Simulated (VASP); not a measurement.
```xyz
2
Lattice="0.0000 3.4641 3.4641 3.4641 0.0000 3.4641 3.4641 3.4641 0.0000" Properties=species:S:1:pos:R:3 pbc="T T T"
W      0.0000     0.0000     0.0000
Te     1.7321     1.7321     1.7321
```

Computed with PBEsol GGA, VASP's PBE PAW potentials (set 64) (plane waves; VASP). Settings: no spin polarisation (magnetic states weren't tried), 400 eV cut-off, 8×8×8 Γ-centred mesh, first-order Methfessel-Paxton smearing of 0.10 eV, potentials W_sv Te.

Energy and stress use the plane-wave basis of the starting cell.

Problem. The ions, cell shape and volume are relaxed. Give the cell that the relaxation ends in.

Solution. 
```xyz
2
Lattice="0.0000 3.0141 3.0141 3.0141 0.0000 3.0141 3.0141 3.0141 0.0000" Properties=species:S:1:pos:R:3 pbc="T T T"
W      0.0000     0.0000     0.0000
Te     1.5070     1.5070     1.5070
```
Space group F-43m (216), at a tolerance of 0.03 Å.

Problem. How do energy and volume change from the first to the last step?

Solution. The energy (σ→0) changes by -1090.3 meV/atom and the volume by -34.1 %, in 7 ionic steps.

The structure was generated: WTe was put into the zinc blende type (F-43m), which need not be its known phase. This run relaxes it. Symmetry was kept, so distortions that lower it aren't found.
